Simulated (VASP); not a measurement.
Wanted: the native input for a VASP 6.6.1 run.

| Item | Value |
| --- | --- |
| Task | single point |
| Functional | PBE |
| Potentials or basis | VASP PAW PBE potentials, release 64 (Cm, As) |
| Cutoff | 520 eV |
| k mesh | 8 × 8 × 8 |
| Occupations | gaussian, width 0.05 eV |
| Spin | collinear spin, typed start |
| Starting moments | [7.0, 0.0] μB |
| Hubbard terms | Cm f U = 4.0 eV |
| Dipole correction | no |
| Further INCAR settings | ALGO = Fast; EDIFF = 1e-06; NBANDS = 22 |

The structure of CmAs lies in POSCAR:

```
CmAs
1.0
    3.6794485134      0.0000000000      0.0000000000
    0.0000000000      3.6794485134      0.0000000000
    0.0000000000      0.0000000000      3.6794485134
Cm As
1 1
Direct
    0.0000000000      0.0000000000      0.0000000000
    0.5000000000      0.5000000000      0.5000000000
```

The cell comes from a database or a generator and needn't be the stable form of this composition.

One way to write it, as run:

INCAR

```
SYSTEM = CmAs
PREC = Accurate
ENCUT = 520
EDIFF = 1E-6
ISMEAR = 0
SIGMA = 0.05
LREAL = .FALSE.
LASPH = .TRUE.
NELM = 150
ALGO = Fast
ISIF = 2
LWAVE = .FALSE.
LCHARG = .FALSE.
ISPIN = 2
MAGMOM = 7 0
LORBIT = 11
LMAXMIX = 6
LDAU = .TRUE.
LDAUTYPE = 2
LDAUL = 3 -1
LDAUU = 4 0
LDAUJ = 0 0
LDAUPRINT = 1
GGA = PE
NBANDS = 22
```

KPOINTS

```
Automatic mesh
0
G
  8 8 8
  0 0 0
```

Potentials or basis: VASP PAW PBE potentials, release 64 (Cm, As).

Command:

```bash
$ cat potpaw_PBE.64/Cm/POTCAR potpaw_PBE.64/As/POTCAR > POTCAR
$ mpirun -np 1 vasp_std > vasp.out
```

Results of the run:

The pressure is -1.7 GPa. The band gap on the k mesh is none (metal or under the smearing width). The net moment is 7.18 μB per cell, the site moments are Cm +6.99; As -0.10 μB and the valence electrons inside the program's atomic spheres are Cm 16.09; As 2.78.

Caveat: the magnetic or orbital state may not be the lowest; spin-orbit coupling is left out, which moves the levels of the heavy elements; the U is typed as a test and isn't derived for this compound.

Run time: 3.2 min on 1 thread of AMD EPYC 7R43 64-Core Processor (Zen 3), on a shared host, peak memory 0.19 GiB.
